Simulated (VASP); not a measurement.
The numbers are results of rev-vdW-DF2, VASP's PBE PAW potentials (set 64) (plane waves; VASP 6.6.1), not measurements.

VASP input:

### POSCAR
```
Ni
1
    0.0000000000     1.7448340916     1.7448340916
    1.7448340916     0.0000000000     1.7448340916
    1.7448340916     1.7448340916     0.0000000000
Ni
1
Direct
  0.0000000000   0.0000000000   0.0000000000
```

**KPOINTS**
```
k-points along high-symmetry lines
15
Line-mode
Reciprocal
  0.000000   0.000000   0.000000 ! GAMMA
  0.500000   0.000000   0.500000 ! X

  0.500000   0.000000   0.500000 ! X
  0.625000   0.250000   0.625000 ! U

  0.375000   0.375000   0.750000 ! K
  0.000000   0.000000   0.000000 ! GAMMA

  0.000000   0.000000   0.000000 ! GAMMA
  0.500000   0.500000   0.500000 ! L

  0.500000   0.500000   0.500000 ! L
  0.500000   0.250000   0.750000 ! W

  0.500000   0.250000   0.750000 ! W
  0.500000   0.000000   0.500000 ! X
```

**INCAR**
```
! general
SYSTEM   = Ni
PREC     = Accurate
ENCUT    = 520
LREAL    = .FALSE.
LASPH    = .TRUE.   ! aspherical one-centre terms
ICHARG   = 11

! electronic loop
EDIFF    = 1E-7   ! SCF stop (eV)
NELM     = 100   ! most electronic steps
ALGO     = Normal   ! blocked Davidson
LMAXMIX  = 4

! smearing
ISMEAR   = 0   ! Gaussian
SIGMA    = 0.05   ! width (eV)

! functional
GGA      = MK
LUSE_VDW = .TRUE.
AGGAC    = 0.0
PARAM1   = 0.1234568
PARAM2   = 0.7114
ZAB_VDW  = -1.8867

! spin
ISPIN    = 2   ! spin-polarised
MAGMOM   = 0.6

! output
LWAVE    = .FALSE.
LCHARG   = .FALSE.
LORBIT   = 11
```

POTCAR, in this order: Ni (PBE.64 set). Program: vasp_std. Read from the step before: CHGCAR.

Output

OSZICAR:
```
       N       E                     dE             d eps       ncg     rms          rms(c)
DAV:   1     0.257661590111E+02    0.25766E+02   -0.49599E+03  3328   0.146E+03
DAV:   2    -0.312900417027E+01   -0.28895E+02   -0.27711E+02  3269   0.169E+02
DAV:   3    -0.355727991595E+01   -0.42828E+00   -0.42761E+00  4078   0.271E+01
DAV:   4    -0.356055238670E+01   -0.32725E-02   -0.32718E-02  3883   0.191E+00
DAV:   5    -0.356063945514E+01   -0.87068E-04   -0.87065E-04  3944   0.247E-01
DAV:   6    -0.356064270219E+01   -0.32470E-05   -0.32460E-05  4407   0.389E-02
DAV:   7    -0.356064275629E+01   -0.54098E-07   -0.53377E-07  3692   0.333E-03
   1 F= -.35606428E+01 E0= -.35589898E+01  d E =-.330594E-02  mag=     0.5942
```

### OUTCAR
```



 magnetization (x)

# of ion       s       p       d       tot
------------------------------------------
    1       -0.005  -0.020   0.815   0.790
```
(Selected blocks of OUTCAR.)

### OUTCAR
```
 val. band max:        9.6028460056   @ k =   0.4643   0.0000   0.4643

 cond. band min:       9.6047336984   @ k =   0.5000   0.0179   0.5179



 spin component 1

 k-point     1 :       0.0000    0.0000    0.0000
  band No.  band energies     occupation
      1       0.4145      1.00000
      2       7.1007      1.00000
      3       7.1007      1.00000
      4       7.1007      1.00000
      5       8.2974      1.00000
      6       8.2974      1.00000
      7      33.6186      0.00000
      8      37.5340      0.00000
      9      37.5340      0.00000

 k-point     2 :       0.0357    0.0000    0.0357
  band No.  band energies     occupation
      1       0.4825      1.00000
      2       7.0758      1.00000
      3       7.1201      1.00000
      4       7.1201      1.00000
      5       8.2743      1.00000
      6       8.3064      1.00000
      7      33.4718      0.00000
      8      36.9118      0.00000
      9      36.9197      0.00000

 k-point     3 :       0.0714    0.0000    0.0714
  band No.  band energies     occupation
      1       0.6850      1.00000
      2       7.0026      1.00000
      3       7.1777      1.00000
      4       7.1777      1.00000
      5       8.2071      1.00000
      6       8.3328      1.00000
      7      33.0944      0.00000
      8      35.6809      0.00000
      9      35.6811      0.00000

 k-point     4 :       0.1071    0.0000    0.1071
  band No.  band energies     occupation
      1       1.0176      1.00000
      2       6.8857      1.00000
      3       7.2728      1.00000
      4       7.2728      1.00000
      5       8.1019      1.00000
      6       8.3756      1.00000
      7      32.6054      0.00000
      8      34.3162      0.00000
      9      34.3163      0.00000

 k-point     5 :       0.1429    0.0000    0.1429
  band No.  band energies     occupation
      1       1.4715      1.00000
      2       6.7322      1.00000
...
```

The density is held fixed in this step, so its total energy and stress have no physical meaning. The site moment (0.790) is summed over the k-points of the band path alone, not over a full mesh, so it isn't the crystal's moment. Ni is a metal: the "val. band max" and "cond. band min" are only levels next to the Fermi level on this path, not the edges of a gap.

The compound is Ni in the fcc structure. It was relaxed first.
